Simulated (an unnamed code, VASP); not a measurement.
# TiO2: VASP beside the unnamed code

Wanted: the spread between two codes on one cell, functional and k mesh. The cell is taken from a series of runs on this material, whose earlier steps may have relaxed, scaled, displaced or heated it; both programs get it as it stands.

Calculated with the unnamed code; plane waves, with VASP 6.6.1 beside it; PBE0 form with 12.7 % exact exchange.

## Step 1: The structure

The cell holds 96 atoms: 32 Ti and 64 O. Its edges and angles: a = 10.904 Å, b = 10.904 Å, c = 12.987 Å, α = 53.4°, β = 53.4°, γ = 73.1°. It derives from TiO2 (TiO2 (P4_2/mnm)). Nearest the centre at fractional (0.371, 0.371, 0.629): O48 at 1.27 Å, O46 at 1.27 Å, Ti6 at 1.35 Å, Ti29 at 1.59 Å, O42 at 2.46 Å, O44 at 2.46 Å, O89 at 2.46 Å, O83 at 2.46 Å.

## Step 2: VASP: single point, PBE0 form with 12.7 % exact exchange

With cell and atoms fixed, the geometry can't cause a difference; cores, projectors, grids and the points listed under the comparison can.

Lines of VASP's logs that name or quote its potential files are left out.

The run reads the wave functions of an earlier VASP run, which isn't shown here.

The input, INCAR:

```
SYSTEM = TiO2
PREC = Accurate
ENCUT = 520
EDIFF = 1E-06
NELM = 100
ISMEAR = 0
SIGMA = 0.01
LREAL = Auto
ALGO = Normal
LHFCALC = .TRUE.
AEXX = 0.127
GGA = PE
LASPH = .TRUE.
NBANDS = 451
PRECFOCK = Fast
LORBIT = 11
LWAVE = .FALSE.
LCHARG = .FALSE.
ISIF = 2
```

The input, POSCAR:

```
TiO2
1.0
    0.0000000000      9.1833377061      5.8784068614
    9.1833377061      0.0000000000      5.8784068614
    9.1833377061      9.1833377061      0.0000000000
Ti O
32 64
Direct
    0.0065714957      0.0066232057      0.9933933345
    0.2566094482      0.2565827474      0.2433937035
    0.1315903720      0.1315957298      0.1183969316
    0.3816159076      0.3815712626      0.3684186420
[... 1 atom line left out ...]
    0.2566026512      0.2565836969      0.7434008012
    0.1315768137      0.1316152851      0.6183837637
    0.3815761435      0.3816136512      0.8684102526
    0.0065973965      0.5065948647      0.9933560092
[... 2 atom lines left out ...]
    0.3816129662      0.8815778803      0.3683921728
[... 2 atom lines left out ...]
    0.1316125071      0.6315773146      0.6183192943
    0.3815799573      0.8816114689      0.8683906467
    0.5065873939      0.0066030707      0.9934499822
[... 2 atom lines left out ...]
    0.8816161306      0.3815790443      0.3684050457
    0.5066183515      0.0065735581      0.4934481870
[... 1 atom line left out ...]
    0.6316115903      0.1315805813      0.6184991381
    0.8815742371      0.3816160019      0.8684114950
[... 1 atom line left out ...]
    0.7566060742      0.7565820841      0.2434179197
    0.6315941685      0.6315959863      0.1184156335
[... 1 atom line left out ...]
    0.5066086696      0.5065793226      0.4934226910
[... 1 atom line left out ...]
    0.6315728640      0.6316123671      0.6184246739
[... 2 atom lines left out ...]
    0.2467018133      0.2467052133      0.4052177124
[... 1 atom line left out ...]
    0.2467115126      0.2466999044      0.1013632733
[... 5 atom lines left out ...]
    0.2467013048      0.2467003988      0.9052207107
[... 1 atom line left out ...]
    0.2467058101      0.2467013650      0.6013647230
    0.0236268723      0.2197837680      0.8782902564
    0.2736282156      0.4697736293      0.6282915300
    0.2197704167      0.0236326789      0.8782950230
    0.4697787887      0.2736301764      0.6282990863
[... 1 atom line left out ...]
    0.2467182068      0.7467076721      0.4051980198
[... 4 atom lines left out ...]
    0.2197754110      0.5236241855      0.3783002737
[... 1 atom line left out ...]
    0.9966999864      0.4967098447      0.6552260799
[... 1 atom line left out ...]
    0.9966951385      0.4966995775      0.8513802045
    0.2466870748      0.7466936377      0.6013680250
[... 2 atom lines left out ...]
    0.2197729385      0.5236240430      0.8782978296
[... 2 atom lines left out ...]
    0.7466929930      0.2466881818      0.4052534232
[... 2 atom lines left out ...]
    0.5236333946      0.2197740144      0.3782963157
[... 3 atom lines left out ...]
    0.4966962590      0.9966975453      0.6552240830
[... 1 atom line left out ...]
    0.4966988786      0.9967121052      0.8513633199
    0.7467122159      0.2467107125      0.6013806678
    0.5236320193      0.2197814885      0.8782955804
[... 3 atom lines left out ...]
    0.4967011053      0.4967030865      0.1552243464
[... 1 atom line left out ...]
    0.4967064729      0.4967030522      0.3513684293
[... 1 atom line left out ...]
    0.5236290061      0.7197706804      0.3783033391
[... 1 atom line left out ...]
    0.7197817434      0.5236286990      0.3782924102
[... 1 atom line left out ...]
    0.4967050208      0.4967011170      0.6552232429
[... 1 atom line left out ...]
    0.4966950911      0.4967090559      0.8513717140
[... 4 atom lines left out ...]
    0.9697795760      0.7736301958      0.6282885076
```

The input, KPOINTS:

```
Automatic mesh
0
Gamma
1 1 1
0 0 0
```

PAW data sets: Ti_sv and O (PBE family, release 64).

The run is started by

```
> export OMP_NUM_THREADS=3
> mpirun -np 1 vasp_gam
```

Numbers of over 12 decimals in the logs are rounded to 6 here.

Log:

```text
[banner, memory and clock lines left out]
running    1 mpi-ranks, on    1 nodes
[...]
Offloading initialized ...    1 GPUs detected
[...]
LDA part: xc-table for (Slater+PW92), standard interpolation
 found WAVECAR, reading the header
 POSCAR, INCAR and KPOINTS ok, starting setup
[...]
reading WAVECAR
 the WAVECAR file was read successfully
 initial charge from wavefunction
 entering main loop
       N       E                     dE             d eps       ncg     rms          rms(c)
DAV:   1    -0.995203491972E+03   -0.99520E+03   -0.17873E+01  1132   0.871E+00    0.999E+00
DAV:   2    -0.993817528878E+03    0.13860E+01   -0.63729E+00  1276   0.778E+00    0.274E+00
DAV:   3    -0.993973821020E+03   -0.15629E+00   -0.73562E-01  1284   0.148E+00    0.203E+00
DAV:   4    -0.993938703952E+03    0.35117E-01   -0.28221E-01  1284   0.123E+00    0.791E-01
[...]
DAV:  14    -0.993943863272E+03   -0.29010E-05   -0.69996E-07   604   0.217E-03    0.703E-03
DAV:  15    -0.993943864885E+03   -0.16126E-05   -0.51114E-07   596   0.192E-03    0.447E-03
DAV:  16    -0.993943865774E+03   -0.88917E-06   -0.36500E-07   572   0.156E-03
   1 F= -.99394387E+03 E0= -.99394387E+03  d E =-.226559-114
```

Hardware: 1 × NVIDIA H100 80GB HBM3 (shared with other runs) with 1 MPI rank × 3 threads of AMD EPYC 7R13 (Zen 3), shared host.

From OUTCAR (step 2):

```text
  FREE ENERGIE OF THE ION-ELECTRON SYSTEM (eV)
  ---------------------------------------------------
  free  energy   TOTEN  =      -993.9438657737 eV

  energy  without entropy=     -993.9438657737  energy(sigma->0) =     -993.94386577
```

This run has no spin polarisation, so a moment on Ti, if there is one, isn't seen. The k-mesh is coarse for unscreened exact exchange, which converges slowly with it.

## Step 3: unnamed code: single point, PBE0 form with 12.7 % exact exchange

The unnamed code runs on its PAW soft_1 files.

The same cell, functional and mesh now go to the unnamed code.

The input, input.yaml:

```yaml
crystal:
  checkpoint: "../q0_ideal.hrelax.run"
  host: checkpoint
basis:
  ecutwfc: 420
  xc_grid: 2
hamiltonian:
  xc: { preset: pbe0, exx: 0.127 }
  pseudopotentials: { kind: paw, paw: { folder: soft_1 } }
kpoints:
  mp_grid: { grid: [1, 1, 1] }
scf:
  occupations: { method: fixed }
  max_iter: 60
output:
  forces: true
  charged_corrections:
    epsilon: [7.4, 7.4, 8.84]
    static_epsilon: [421.63, 421.63, 1178.75]
    defect_position: [0.371329, 0.371291, 0.628694]
  eigenvalues: true
  eigenstates: { localisation: true }
  populations: true
checkpoint:
  read: "../q0_ideal.hrelax.run"
  write: "../q0_ideal.hyb.run"
  compress: false
  write_wavefunctions: true
  write_every: 100000
```

The run is started by

```
> dft run input.yaml --threads 10 --pin off --max-ram 65945MiB --backend cuda --events-out ev --progress --plain --runs-dir out
```

Log:

```text
crystal.checkpoint: the structure is that of <dir>, a `relax` run, at its step 3: its result, under {"exchange":"pbe","correlation":"pbe","exx":{"coeff":0.127,"omega":null}} at a charge of 0 e; 96 atoms read, 0 with a starting moment; crystal.structure_sha256 for this input is
Engine: dft, x86_64-unknown-linux-gnu
Pseudopotentials: kind: paw
Pseudopotential: Ti, paw, valence charge 12, recommended cutoff 420 eV (normal), soft_1/Ti.paw
Pseudopotential: O, paw, valence charge 6, recommended cutoff 420 eV (normal), soft_1/O.paw
Functional definition: unnamed
  parameter a_1 = 0.127
  exchange = (1 - a_1)*pbe_x + a_1*exact_x
  correlation = pbe_c
davidson cushion auto → on  (no smearing: the cushion is to keep the highest requested band from converging to the state above it; pin scf.eigensolver.cushion to override)
device memory: the entry about to start is reckoned to put 5.0 GiB on a device that reports 78.6 GiB free
GPU FFT provider: cuFFT
GPU libraries: cuBLAS 13.8.2, cuFFT 12.4.0, cuSOLVER 12.3.4
Crystal: 96 atoms, lattice volume = 991.496 Å³
Basis set: ecut = 420 eV, 19359 PW (Γ), exchange–correlation on 150×150×180 points (8 copies of the dense FFT grid, shifted against one another)
Bands: 480, of which v1, the nominal top of the filled ones, is band 384 counted from 1 (383 counted from 0)
Symmetry: 1 space group operations
Space group: P1 (ITA 1), of the structure as read, at distance tolerance 1.0e-4 Å
k-points: 1
Non-local potential: Ti, projectors of the file, l = 0: 3, l = 1: 2, l = 2: 3, l = 3: 1
Non-local potential: O, projectors of the file, l = 0: 2, l = 1: 2, l = 2: 1
PAW form: soft (Blöchl's): semilocal exchange-correlation on the pseudo side does not see the compensation charge
PAW frozen core: Ti, regenerated for the run's functional, and the local potential with it (the file was generated under x = pbe(κ = 0.804, μ = 0.219515), c = pbe(β = 0.066725))
PAW frozen core: O, regenerated for the run's functional, and the local potential with it (the file was generated under x = pbe(κ = 0.804, μ = 0.219515), c = pbe(β = 0.066725))
PAW one-centre angular grid: Ti, 590 points (default); XC on 64 Gauss nodes
PAW one-centre angular grid: O, 110 points (default); XC on 64 Gauss nodes
Initial density: read from a saved state, or passed on in memory by an earlier SCF of this step, an earlier step, the calling program or the single point that the run made first
Stability of the state it starts from, as read at its close in the unpolarized treatment: not read, because the functional holds exact exchange (a hybrid, or Hartree-Fock), whose exchange loop this test does not read (fock_operator)
Initial wavefunctions: those read from a saved state, or passed on in memory by an earlier step or the calling program
GPU buffer pool allocated for 506250 grid points (all kernels)
GPU transforms: local potential and band sums: pruned to the plane-wave sphere, on 75×75×90
Functional: x = 0.873 pbe(κ = 0.804, μ = 0.219515) + 0.127 exact, c = pbe(β = 0.066725)
Exchange kernel: α = 0.1270, full range, Wigner–Seitz truncation, v(0) = 3447.0179 eV·Å³, q-mesh 1×1×1, nearest image of the exchange supercell L = 10.90 Å, pair-density grid 45×45×48, without the augmentation charges, whose exchange is taken in its separable form (sized by the pseudopotential files, 60×60×64 at the most), smooth part of the exact exchange by density-matrix convolution of real orbitals (pair densities' operator) in up to 1.39 GiB of GPU memory as planned if the GPU has room (build and FFT work areas not counted)
Frozen-core exchange: fock
iter 1 solved again at ethr=1.00e-12 eV; its pass at ethr=1.00e-1 eV (dr2=6.30e-9 eV) is discarded
SCF iter   1: F=—  HF=-116428.457939 eV  |F-HF|=—  |Δ(HF+E_count)|=         —  Δρ=1.94e-6  dr2=1.95e-8  ethr=1.82e-11 (applied; sched 1.00e-12)  ⟨swp⟩=6.0  Hψ=2200  notcnv=0
preconditioner: auto → none  [insulator: Δε(μ)=3.223 eV  Ē_g=11.118 eV  n_scr=296 (ndim 8)  ℏωp=26.7 eV  f_vac=0.021]
SCF iter   2: F=-116428.457939 eV  HF=-116428.457939 eV  |F-HF|=1.65e-8  |Δ(HF+E_count)|=   1.72e-9  Δρ=1.24e-6  dr2=1.85e-8  ethr=6.47e-12 (applied; sched 1.00e-12)  ⟨swp⟩=3.0  Hψ=1057  notcnv=0
SCF 1 converged in 2 iterations: F = -116428.457939 eV  dr2 = 1.85e-8
  Residual-converged pass: ⟨swp⟩=2.0  Hψ=959  notcnv=0  max |occ|·‖R‖ = 3.3e-6 eV (tolerance 6.7e-6 eV)  dr2=1.96e-8  dr2_onsite=1.05e-9  max |Δocc| = 0.0e0
  greatest PAW one-centre occupation: 0.999 electrons in one spin orbital (limit 2), on the Ti atom at site 27 (counted from 0), in its partial waves of l = 0
hybrid outer 1: dexx = +6.752e-9 eV, tail = 3.91e-8 eV
GPU FFT provider: cuFFT
GPU libraries: cuBLAS 13.8.2, cuFFT 12.4.0, cuSOLVER 12.3.4
Initial density: handed on by an earlier stage of this run
Initial wavefunctions: those handed on with the density
[...]
atom  63  Ti    -0.00020260    -0.00041182     0.01348491
  atom  64  Ti    -0.00023504    -0.00006781     0.01339209
  atom  65  O      0.00428423     0.00425294    -0.00643365
  atom  66  O      0.00446205     0.00438709    -0.00680186
  atom  67  O     -0.00457602    -0.00442795    -0.00690701
  atom  68  O     -0.00437851    -0.00439213    -0.00645822
  atom  69  O     -0.00448590     0.00455099    -0.00680454
  atom  70  O     -0.00455797     0.00441595    -0.00650226
  atom  71  O      0.00446536    -0.00433289    -0.00666645
  atom  72  O      0.00424397    -0.00426025    -0.00697375
  atom  73  Ti    -0.00035742     0.00005359     0.01351888
  atom  74  Ti    -0.00005248    -0.00026681     0.01350764
  atom  75  Ti     0.00000335     0.00029391     0.01365541
  atom  76  Ti     0.00032695    -0.00007826     0.01370302
  atom  77  O      0.00441289     0.00457626    -0.00695648
  atom  78  O      0.00450804     0.00448168    -0.00671598
  atom  79  O     -0.00428870    -0.00434152    -0.00689438
  atom  80  O     -0.00444154    -0.00442660    -0.00702654
  atom  81  O     -0.00452695     0.00440825    -0.00687518
  atom  82  O     -0.00454606     0.00437312    -0.00684468
  atom  83  O      0.00442674    -0.00439527    -0.00685616
  atom  84  O      0.00447898    -0.00431444    -0.00657064
  atom  85  Ti    -0.00011058    -0.00014177     0.01383696
  atom  86  Ti    -0.00010674    -0.00018192     0.01351528
  atom  87  Ti    -0.00018961     0.00029195     0.01364284
  atom  88  Ti    -0.00008598     0.00004419     0.01352691
  atom  89  O      0.00438299     0.00429119    -0.00688779
  atom  90  O      0.00447925     0.00429364    -0.00670338
  atom  91  O     -0.00450967    -0.00449388    -0.00667025
  atom  92  O     -0.00419461    -0.00431932    -0.00682507
  atom  93  O     -0.00417910     0.00439379    -0.00675487
  atom  94  O     -0.00449616     0.00446479    -0.00687524
  atom  95  O      0.00468800    -0.00451468    -0.00672216
  atom  96  O      0.00449382    -0.00437931    -0.00675491
  max |Σ_I F_I| component: 9.81e-5 eV/Å
--- Band table (eV) ---
  k-point 0: bands = [... 380 lower, 7.7826, 7.8839, 7.8840, 8.4374, 11.6608, 11.6609, 11.6609, 11.6609, ... 92 higher]
--- Löwdin populations: 96 sites ---
  site symbol       q [e]
     0     Ti     10.5013
     1     Ti     10.5013
     2     Ti     10.5013
     3     Ti     10.5013
     4      O      6.7076
     5      O      6.7076
     6      O      6.7076
     7      O      6.7076
     8      O      6.7076
     9      O      6.7076
    10      O      6.7076
    11      O      6.7076
    12     Ti     10.5013
    13     Ti     10.5013
    14     Ti     10.5013
    15     Ti     10.5013
    16      O      6.7076
    17      O      6.7076
    18      O      6.7076
    19      O      6.7076
    20      O      6.7076
    21      O      6.7076
    22      O      6.7076
    23      O      6.7076
[...]
88      O      6.7076
    89      O      6.7076
    90      O      6.7076
    91      O      6.7076
    92      O      6.7076
    93      O      6.7076
    94      O      6.7077
    95      O      6.7076
  spilling = 0.003476 (of n_electrons = 768.000000)
```

Elapsed: 6.1 s, on 1 × NVIDIA H100 80GB HBM3 with 10 threads of AMD EPYC 7R13 (Zen 3), shared host; peak memory 2.1 GiB.

## Step 4: Comparison

Known differences besides the potentials themselves: exact exchange at q = 0 is treated differently, which shows on coarse meshes; VASP keeps PBE cores, the unnamed code makes them for the functional; fixed occupations in the unnamed code, narrow Gaussian smearing in VASP; the cutoff is 420 eV in the unnamed code and 520 eV in VASP (PREC = Accurate, projectors in real space); VASP takes a coarser grid for exact exchange (PRECFOCK = Fast). Total energies have different zeros and are not compared.

The two programs side by side:

```csv
quantity,unnamed code,VASP,difference
gap on the k mesh (eV),3.223,3.219,+0.004
```

The largest component of a force difference here is 52 meV/Å. A gap on the mesh is an upper bound, since the band edges may lie between its points.

## Step 5: Summary of results

| Item | Value |
| --- | --- |
| r.m.s. force difference (single point, PBE0 form with 12.7 % exact exchange) | 26 meV/Å |

In words: The r.m.s. force difference is 26 meV/Å (single point, PBE0 form with 12.7 % exact exchange), beyond the 12 meV/Å picked in this series as the mark of a large difference. What causes the difference of the single point, PBE0 form with 12.7 % exact exchange pair stays open here. Such differences can come from data sets, numerical settings and the points named under the comparisons, not from the functional's error against experiment.

[Lines on the potential files, build, host, timing and source positions are cut from VASP's logs without a mark.]

[Logs are printed without paths, hosts, clocks, repeated set-up lines and the standing remarks that a program may print on its own settings, such as how far it seeks lower states.]

[Hosts, paths, dates, database ids (printed as entryN), source tags and the programs' standing remarks are cut or masked in the printed files.]

[VASP runs that did not converge can be left out without a line of their own.]
